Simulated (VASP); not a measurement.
Calculation: PBE GGA, VASP's PBE PAW potentials (set 64) (plane waves; VASP).

VASP input:

**INCAR**
```
# general
SYSTEM =Al2In6As8
PREC   =Accurate
ENCUT  =400   # plane-wave cut-off (eV)
LREAL  =Auto   # projection in real space or not
LASPH  =.TRUE.   # aspherical one-centre terms

# electronic loop
EDIFF  =1E-6
NELM   =100
ALGO   =Normal
LMAXMIX=4   # l cut-off of mixed one-centre charges

# smearing
ISMEAR =1   # Methfessel-Paxton
SIGMA  =0.1   # width (eV)

# functional
GGA    =PE   # PBE

# ions
IBRION =2
NSW    =60
ISIF   =3
EDIFFG =-0.02   # ionic stop

# output
LWAVE  =.FALSE.
LCHARG =.FALSE.
```

File KPOINTS:
```
Automatic mesh
0
gamma
  4 4 4
0 0 0
```

POSCAR:
```
Al2In6As8
1.0
  0.0000000000   6.0626848164   6.0626848164
  6.0626848164   0.0000000000   6.0626848164
  6.0626848164   6.0626848164   0.0000000000
In As Al
6 8 2
Direct
  0.0000000000   0.0000000000   0.0000000000
  0.0000000000   0.0000000000   0.5000000000
  0.0000000000   0.5000000000   0.0000000000
  0.5000000000   0.0000000000   0.5000000000
  0.5000000000   0.5000000000   0.0000000000
  0.5000000000   0.5000000000   0.5000000000
  0.1417318630   0.1194227123   0.1194227123
  0.1194227123   0.1417318630   0.6194227123
  0.1194227123   0.6194227123   0.1417318630
  0.1194227123   0.6194227123   0.6194227123
  0.6194227123   0.1194227123   0.1194227123
  0.6194227123   0.1194227123   0.6417318630
  0.6194227123   0.6417318630   0.1194227123
  0.6417318630   0.6194227123   0.6194227123
  0.0000000000   0.5000000000   0.5000000000
  0.5000000000   0.0000000000   0.0000000000
```

POTCAR, in this order: In_d As Al (PBE.64 set). Program: vasp_std.

Q: What will the output report for the number of irreducible k-points (NKPTS), largest plane-wave count, number of space-group operations, FFT grid (NGX, NGY, NGZ)?

A: 
| Property | Result |
|---|---|
| number of irreducible k-points (NKPTS) | 8 |
| largest plane-wave count | 8144 |
| number of space-group operations | 24 |
| FFT grid (NGX, NGY, NGZ) | 56 × 56 × 56 |
